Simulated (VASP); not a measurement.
Here is the system:

```yaml
crystal:
  lattice:
    - [4.08769, 0.00000, 0.05057]
    - [0.00000, 4.08728, 0.00000]
    - [-0.04482, 0.00000, 5.76586]
  atoms:
    - { symbol: Ag, position: [0.75639, 0.75000, 0.74861] }
    - { symbol: Ag, position: [0.24361, 0.25000, 0.25139] }
    - { symbol: Br, position: [0.25549, 0.25000, 0.75047] }
    - { symbol: Br, position: [0.74451, 0.75000, 0.24953] }
```

Level of theory: r2SCAN meta-GGA, VASP's PBE PAW potentials (set 64) (plane waves; VASP). Settings: 400 eV cut-off, 6×6×5 Γ-centred mesh, tetrahedra with Blöchl corrections, potentials Ag Br.

### Question
Give the energies of bands 7 to 20 at the high-symmetry points, in eV from the valence-band maximum.

### Answer

```
band      Γ      Z      D      B      A      E     C2     Y2
----  -----  -----  -----  -----  -----  -----  -----  -----
7     -2.71  -3.68  -4.14  -3.01  -4.14  -3.90  -2.85  -3.74
8     -2.71  -3.68  -4.14  -3.01  -4.14  -3.90  -2.85  -3.61
9     -2.70  -2.50  -2.42  -2.84  -2.42  -2.33  -2.83  -2.51
10    -2.70  -2.50  -2.42  -2.83  -2.42  -2.33  -2.83  -2.49
11    -2.69  -2.43  -2.42  -2.63  -2.42  -2.30  -2.55  -2.43
12    -2.55  -2.43  -2.42  -2.62  -2.42  -2.30  -2.55  -2.43
13    -2.34  -1.91  -2.08  -1.86  -2.09  -2.25  -2.33  -1.94
14    -2.33  -1.91  -2.08  -1.86  -2.08  -2.25  -2.33  -1.91
15    -2.22  -1.86  -0.02  -1.84  -0.02  -2.22  -2.32  -1.88
16    -1.97  -1.86  -0.02  -1.84  -0.02  -2.22  -2.32  -1.82
17    -1.96  -0.11   0.00  -1.53  -0.01  -1.42  -2.21  -0.11
18    -1.95  -0.11   0.00  -1.50   0.00  -1.42  -2.21  -0.11
19     1.24   5.45   4.28   3.75   4.27   4.26   2.17   5.45
20     2.17   5.45   4.28   3.75   4.30   4.26   2.17   5.46
```

The gap is indirect, 1.24 eV, from the valence maximum at A to the conduction minimum at Γ.

The structure comes from a computed database's AgBr entry (P2_1/m); how it stands against other phases isn't given here. It was relaxed first.
